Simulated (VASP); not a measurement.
Input:

```
HgSe
1.0
    0.00000     3.04000     3.04000
    3.04000     0.00000     3.04000
    3.04000     3.04000     0.00000
Hg Se
1 1
Direct
  0.00000   0.00000   0.00000
  0.25000   0.25000   0.25000
```

All values below come from r2SCAN meta-GGA, VASP's PBE PAW potentials (set 64) (plane waves; VASP). Numerical set-up: 520 eV cut-off, 7×7×7 Γ-centred mesh, Gaussian smearing of 0.050 eV, potentials Hg Se.

Energy and stress use the plane-wave basis of the starting cell.

The ions, cell shape and volume are relaxed. Predict the relaxed structure.

```
HgSe
1.0
    0.00000     3.09620     3.09620
    3.09620     0.00000     3.09620
    3.09620     3.09620     0.00000
Hg Se
1 1
Direct
  0.00000   0.00000   0.00000
  0.25000   0.25000   0.25000
```
Space group F-43m (216), at a tolerance of 0.03 Å.

How do energy and volume change from the first to the last step?

The energy (σ→0) changes by -14.8 meV/atom and the volume by +5.6 %, in 3 ionic steps.

```json
[
 {"step": "1", "E(σ→0) (eV)": "-64.1168", "max force (eV/Å)": "0.000", "pressure (GPa)": "3.15", "volume (Å³)": "56.19"},
 {"step": "2", "E(σ→0) (eV)": "-64.1412", "max force (eV/Å)": "0.000", "pressure (GPa)": "-1.12", "volume (Å³)": "60.80"},
 {"step": "3", "E(σ→0) (eV)": "-64.1464", "max force (eV/Å)": "0.000", "pressure (GPa)": "0.01", "volume (Å³)": "59.36"}
]
```

The compound is HgSe in the zinc blende structure. This run relaxes it. Symmetry was kept, so distortions that lower it aren't found.
